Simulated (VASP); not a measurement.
Input of a VASP 6.6.1 run:

INCAR

```
PREC = Accurate
ENCUT = 520
EDIFF = 1E-6
ISMEAR = -1
SIGMA = 0.05
LREAL = F
LASPH = T
NELM = 150
ALGO = Normal
ISIF = 2
LWAVE = F
LCHARG = F
ISPIN = 2
MAGMOM = 8.5 -2.5
LORBIT = 11
LMAXMIX = 6
METAGGA = R2SCAN
LMIXTAU = T
NBANDS = 26
```

File KPOINTS:

```
regular mesh
0
Gamma
  6 6 6
```

The input POSCAR:

```
EuMo
1.0
    3.5314500000      0.0000000000      0.0000000000
    0.0000000000      3.5314500000      0.0000000000
    0.0000000000      0.0000000000      3.5314500000
Eu Mo
1 1
Direct
    0.5000000000      0.5000000000      0.5000000000
    0.0000000000      0.0000000000      0.0000000000
```

Potentials or basis: VASP PAW PBE potentials, release 64 (Eu, Mo_sv).

Run with:

```sh
$ cat potpaw_PBE.64/Eu/POTCAR potpaw_PBE.64/Mo_sv/POTCAR > POTCAR
$ mpirun -np 1 vasp_std > vasp.out
```

(1) Estimate the band gap on the k mesh.

(2) Estimate the site moments.

(3) What does it give for the pressure?

Results:

(1) none (metal or under the smearing width).

(2) Eu +6.26; Mo -2.27 μB.

(3) 6.0 GPa.

Caveat: the PAW data sets were made with another functional, which shifts forces and pressure a little; spin-orbit coupling is left out, which moves the levels of the heavy elements; without U or exact exchange the f levels are misplaced, which can close gaps and shift moments and volumes.

Cost: the r2SCAN single point behind this (2 atoms in its input) took 4.5 min (wall time) on one MPI rank of Intel Xeon Platinum 8259CL (Skylake/Cascade Lake). The host was shared, so the time is rough.
